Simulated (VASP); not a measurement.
**VASP 6.6.1 run: NiSe₂**

INCAR

```
ISIF = 3
LWAVE = .FALSE.
NELM = 91
GGA = CA
PREC = Accurate
SIGMA = 0.02
NSW = 40
ISMEAR = -1
LCHARG = .FALSE.
NBANDS = 18
LASPH = .TRUE.
ENCUT = 400
IBRION = 2
LREAL = .FALSE.
EDIFF = 1E-7
EDIFFG = -5E-3
```

KPOINTS

```
KPOINTS created by Atomic Simulation Environment
0
Gamma
6 6 6
0 0 0
```

POSCAR

```
Ni Se
 1.0000000000000000
     0.0000000000000000    3.0173250655852599    3.0173250655852599
     3.0173250655852599    0.0000000000000000    3.0173250655852599
     3.0173250655852599    3.0173250655852599    0.0000000000000000
 Ni  Se
   1   2
Cartesian
 -0.0000000000000000  0.0000000000000000 -0.0000000000000000
  1.5086625327926300  1.5086625327926300  1.5086625327926300
  4.5259875983778910  4.5259875983778910  4.5259875983778910
```

The recommended LDA PAW datasets give the neutral cell 22 valence electrons.

Command

```
mpirun -np 1 vasp_std
```

OSZICAR

```
N       E                     dE             d eps       ncg     rms          rms(c)
DAV:   1     0.107168370566E+03    0.10717E+03   -0.81980E+03   576   0.976E+02
DAV:   2    -0.752364353597E+01   -0.11469E+03   -0.10993E+03   636   0.221E+02
DAV:   3    -0.156592323147E+02   -0.81356E+01   -0.79658E+01   694   0.644E+01
DAV:   4    -0.158136538171E+02   -0.15442E+00   -0.15360E+00   674   0.900E+00
DAV:   5    -0.158164725965E+02   -0.28188E-02   -0.28184E-02   740   0.123E+00    0.133E+01
DAV:   6    -0.217238942679E+02   -0.59074E+01   -0.38911E+01   620   0.111E+02    0.249E+01
DAV:   7    -0.151168918912E+02    0.66070E+01   -0.94866E+00   682   0.755E+01    0.606E+00
DAV:   8    -0.148590461164E+02    0.25785E+00   -0.29124E+00   710   0.247E+01    0.358E+00
DAV:   9    -0.148184738775E+02    0.40572E-01   -0.56201E-01   686   0.970E+00    0.864E-01
DAV:  10    -0.148149499026E+02    0.35240E-02   -0.13529E-02   766   0.140E+00    0.543E-01
...
DAV:   2    -0.189779609268E+02   -0.33254E+01   -0.27553E+01   620   0.865E+01    0.207E+01
DAV:   3    -0.149863669738E+02    0.39916E+01   -0.11886E+01   624   0.518E+01    0.279E+00
DAV:   4    -0.149203419305E+02    0.66025E-01   -0.35432E-01   716   0.751E+00    0.107E+00
DAV:   5    -0.149125133979E+02    0.78285E-02   -0.11573E-02   798   0.797E-01    0.476E-01
DAV:   6    -0.149103818495E+02    0.21315E-02   -0.28523E-03   806   0.764E-01    0.985E-02
DAV:   7    -0.149103763227E+02    0.55269E-05   -0.46416E-04   816   0.179E-01    0.287E-02
DAV:   8    -0.149103742839E+02    0.20387E-05   -0.15366E-05   702   0.350E-02    0.128E-02
DAV:   9    -0.149103731853E+02    0.10986E-05   -0.19461E-06   870   0.109E-02    0.443E-03
DAV:  10    -0.149103730943E+02    0.91026E-07   -0.32759E-07   440   0.492E-03
   3 F= -.14910373E+02 E0= -.14907003E+02  d E =-.979134E-01
```

From OUTCAR

```
k-points           NKPTS =     16   k-points in BZ     NKDIM =     16   number of bands    NBANDS=     18

   NELECT =      22.0000    total number of electrons

   dimension x,y,z NGX =    28 NGY =   28 NGZ =   28
   dimension x,y,z NGXF=    56 NGYF=   56 NGZF=   56

  energy-cutoff  :      400.00
  volume of cell :       51.02
      direct lattice vectors                 reciprocal lattice vectors
    -0.000000000  2.943723147  2.943723147    -0.169852929  0.169852929  0.169852929
     2.943723147 -0.000000000  2.943723147     0.169852929 -0.169852929  0.169852929
     2.943723147  2.943723147  0.000000000     0.169852929  0.169852929 -0.169852929

 k-points in reciprocal lattice and weights: KPOINTS created by Atomic Simulation Env
   0.00000000  0.00000000  0.00000000       0.005
   0.16666667  0.00000000  0.00000000       0.037
   0.33333333  0.00000000  0.00000000       0.037
   0.50000000  0.00000000  0.00000000       0.019
   0.16666667  0.16666667  0.00000000       0.028
   0.33333333  0.16666667  0.00000000       0.111
   0.50000000  0.16666667  0.00000000       0.111
  -0.33333333  0.16666667  0.00000000       0.111
   ...

 E-fermi :   7.1613

 k-point     1 :       0.0000    0.0000    0.0000
  band No.  band energies     occupation
      1      -9.4499      2.00000
      2      -4.0574      2.00000
      3       1.5771      2.00000
      4       1.5771      2.00000
      5       1.5771      2.00000
      6       4.8547      2.00000
      7       4.8547      2.00000
      8       6.6743      2.00000
      9       6.6743      2.00000
     10       6.6743      2.00000
     11       6.9290      1.99998
     12       6.9290      1.99998
     13       6.9290      1.99998
     14      10.4664      0.00000
     15      10.4664      0.00000
     16      10.4664      0.00000
     17      11.4454      0.00000
     18      14.3402      0.00000

 k-point     2 :       0.1667    0.0000    0.0000
  band No.  band energies     occupation
      1      -9.1770      2.00000
      2      -4.6199      2.00000
      3       1.7158      2.00000
      4       1.7158      2.00000
      5       2.1143      2.00000
      6       4.6057      2.00000
      7       4.6057      2.00000
      8       5.0809      2.00000
      9       5.9963      2.00000
     10       5.9963      2.00000
     11       6.8305      2.00000
     12       7.1065      1.87845
     13       7.1065      1.87845
     14      10.8854      0.00000
     15      11.2326      0.00000
     16      11.2326      0.00000
     17      13.0704      0.00000
     18      15.3508      0.00000

 k-point     3 :       0.3333    0.0000    0.0000
  band No.  band energies     occupation
      1      -8.3949      2.00000
      2      -5.8513      2.00000
      3       2.1006      2.00000
      4       2.1006      2.00000
      5       2.8479      2.00000
      6       3.7922      2.00000
      7       4.0011      2.00000
      8       4.0011      2.00000
      9       5.2197      2.00000
     10       5.2197      2.00000
     11       6.0453      2.00000
     12       7.1274      1.68925
     13       7.1274      1.68925
     14      11.9835      0.00000
     15      13.1114      0.00000
     16      13.1114      0.00000
     17      15.4579      0.00000
     18      17.7881      0.00000

 ...

  Total       -0.0124993     -0.0124993     -0.0124993      0.0000000      0.0000000     -0.0000000
  in kB       -0.3925331     -0.3925331     -0.3925331      0.0000000      0.0000000     -0.0000000
  external PRESSURE =      -0.3925331 kB  Pullay stress =       0.0000000 kB

 POSITION                                       TOTAL-FORCE (eV/Angst)
 -----------------------------------------------------------------------------------
      0.00000      0.00000      0.00000         0.000000      0.000000      0.000000
      1.47186      1.47186      1.47186        -0.000000     -0.000000     -0.000000
      4.41558      4.41558      4.41558         0.000000      0.000000      0.000000
 -----------------------------------------------------------------------------------
    total drift:                               -0.000000     -0.000000      0.000000

  FREE ENERGIE OF THE ION-ELECTRON SYSTEM (eV)
  ---------------------------------------------------
  free  energy   TOTEN  =       -14.9103730943 eV

  energy  without entropy=      -14.9036330595  energy(sigma->0) =      -14.90700308
```

```tsv
ionic step	ΔE (meV/atom)	volume (Å³)	largest force (eV/Å)	pressure (GPa)	electronic steps
1	0.0	54.94	0.000	-7.42	16
2	-15.6	48.47	0.000	6.78	12
3	-32.6	51.02	0.000	-0.04	10
```

It converged. Results: relaxed cell vector lengths 4.163, 4.163, 4.163 Å; relaxed cell volume 51.02 Å³.

On sound settings the LDA relaxation ends at 51.06 Å³.

The run took about 28 s on one core of a shared host (Intel Xeon Platinum 8488C) and held 0.14 GiB at most.
